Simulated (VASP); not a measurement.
Data:

```
C
1.0
    2.51936     0.00000     0.00000
    0.00000     2.51936     0.00000
    0.00000     0.00000    25.67155
C
12
Direct
  0.25000   0.50000   0.30917
  0.25000   0.00000   0.34386
  0.75000   0.00000   0.37856
  0.75000   0.50000   0.41326
  0.25000   0.50000   0.44795
  0.25000   0.00000   0.48265
  0.75000   0.00000   0.51735
  0.75000   0.50000   0.55205
  0.25000   0.50000   0.58674
  0.25000   0.00000   0.62144
  0.75000   0.00000   0.65614
  0.75000   0.50000   0.69083
```

Method: r2SCAN meta-GGA, VASP's PBE PAW potentials (set 64) (plane waves; VASP 6.6.1). Numerical set-up: PREC = Normal, EDIFF = 1E-5, 450 eV cut-off, 11×11×1 Γ-centred mesh, first-order Methfessel-Paxton smearing of 0.10 eV, potentials C.

Task: The ions are relaxed. Which structure does the run end with?

Result: 
```
C
1.0
    2.51936     0.00000     0.00000
    0.00000     2.51936     0.00000
    0.00000     0.00000    25.67155
C
12
Direct
  0.25000   0.50000   0.31199
  0.25000   0.00000   0.34282
  0.75000   0.00000   0.37881
  0.75000   0.50000   0.41309
  0.25000   0.50000   0.44797
  0.25000   0.00000   0.48261
  0.75000   0.00000   0.51739
  0.75000   0.50000   0.55203
  0.25000   0.50000   0.58691
  0.25000   0.00000   0.62119
  0.75000   0.00000   0.65718
  0.75000   0.50000   0.68801
```

Task: How much energy does the relaxation gain?

Result: The energy (σ→0) changes by -15.3 meV/atom, in 14 ionic steps.

The cell is a thin slab with vacuum, built from C (diamond): (100) face, bare and without spin polarisation. Its 1×1 surface cell can't form the dimers of the 2×1 reconstruction that the clean surface takes, so the structure and energy gain are those of the unreconstructed surface only.
